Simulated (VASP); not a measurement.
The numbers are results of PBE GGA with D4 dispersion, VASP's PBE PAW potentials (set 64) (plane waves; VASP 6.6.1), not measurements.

The input files of a VASP run:

**POSCAR**
```
SrCl2
1
    0.0000000000     3.4900000000     3.4900000000
    3.4900000000     0.0000000000     3.4900000000
    3.4900000000     3.4900000000     0.0000000000
Sr Cl
1 2
Direct
  0.0000000000   0.0000000000   0.0000000000
  0.2500000000   0.2500000000   0.2500000000
  0.7500000000   0.7500000000   0.7500000000
```

File KPOINTS:
```
Automatic
0
G
 5 5 5
```

**INCAR**
```
SYSTEM = SrCl2
PREC = Accurate
ENCUT = 520
EDIFF = 1E-6
NELM = 100
ALGO = Normal
LREAL = .FALSE.
LASPH = .TRUE.
ISMEAR = 0
SIGMA = 0.05
GGA = PE
IVDW = 13
LMAXMIX = 4
LWAVE = .FALSE.
LCHARG = .FALSE.
IBRION = 2
ISIF = 3
NSW = 60
EDIFFG = -0.02
```

POTCAR, in this order: Sr_sv Cl (PBE.64 set). Program: vasp_std.

The resulting files:

### OSZICAR
```
       N       E                     dE             d eps       ncg     rms          rms(c)
DAV:   1     0.154797293167E+03    0.15480E+03   -0.11820E+04   320   0.135E+03
DAV:   2    -0.336520907549E+01   -0.15816E+03   -0.15477E+03   424   0.244E+02
DAV:   3    -0.126716317291E+02   -0.93064E+01   -0.93001E+01   408   0.663E+01
DAV:   4    -0.130579213396E+02   -0.38629E+00   -0.38621E+00   576   0.103E+01
DAV:   5    -0.130601382212E+02   -0.22169E-02   -0.22169E-02   424   0.745E-01    0.130E+01
DAV:   6    -0.127649259750E+02    0.29521E+00   -0.78143E-01   416   0.511E+00    0.849E+00
DAV:   7    -0.127756373605E+02   -0.10711E-01   -0.45245E-01   464   0.428E+00    0.203E+00
DAV:   8    -0.127801823731E+02   -0.45450E-02   -0.63437E-02   400   0.152E+00    0.320E-01
DAV:   9    -0.127817893698E+02   -0.16070E-02   -0.26232E-03   464   0.323E-01    0.118E-01
DAV:  10    -0.127830337688E+02   -0.12444E-02   -0.10347E-03   392   0.215E-01    0.325E-02
DAV:  11    -0.127831304411E+02   -0.96672E-04   -0.12389E-04   456   0.650E-02    0.382E-02
DAV:  12    -0.127831375970E+02   -0.71559E-05   -0.15012E-05   424   0.221E-02    0.117E-02
DAV:  13    -0.127831404173E+02   -0.28203E-05   -0.86073E-06   408   0.163E-02    0.386E-03
DAV:  14    -0.127831403326E+02    0.84718E-07   -0.34691E-07   328   0.410E-03
   1 F= -.13363612E+02 E0= -.13363612E+02  d E =-.133636E+02
```

### OUTCAR
```
------------------------ aborting loop because EDIFF is reached ----------------------------------------
  Edisp (eV):   -0.58047
  FORCE on cell =-STRESS in cart. coord.  units (eV):
  Direction    XX          YY          ZZ          XY          YZ          ZX
  --------------------------------------------------------------------------------------
  Total      -0.05241    -0.05241    -0.05241     0.00000     0.00000     0.00000
  in kB      -0.98773    -0.98773    -0.98773     0.00000     0.00000     0.00000
  external pressure =       -0.99 kB  Pullay stress =        0.00 kB
  volume of cell :       85.02
      direct lattice vectors                 reciprocal lattice vectors
     0.000000000  3.490000000  3.490000000    -0.143266476  0.143266476  0.143266476
     3.490000000  0.000000000  3.490000000     0.143266476 -0.143266476  0.143266476
     3.490000000  3.490000000  0.000000000     0.143266476  0.143266476 -0.143266476
 POSITION                                       TOTAL-FORCE (eV/Angst)
 -----------------------------------------------------------------------------------
      0.00000      0.00000      0.00000         0.000000     -0.000000      0.000000
      1.74500      1.74500      1.74500         0.000000      0.000000      0.000000
      5.23500      5.23500      5.23500        -0.000000     -0.000000     -0.000000
 -----------------------------------------------------------------------------------
    total drift:                               -0.000000     -0.000000      0.000000
  FREE ENERGIE OF THE ION-ELECTRON SYSTEM (eV)
  ---------------------------------------------------
  free  energy   TOTEN  =       -13.3636118252 eV

  energy  without entropy=      -13.3636118252  energy(sigma->0) =      -13.36361183

 reached required accuracy - stopping structural energy minimisation
```
(Selected blocks of OUTCAR.)

The compound is SrCl2 in the fluorite structure. The cell was free to relax, but the run met its stopping criterion at the first step, so the starting cell (a = 6.98 Å) is unchanged and a pressure of -0.99 kB remains.
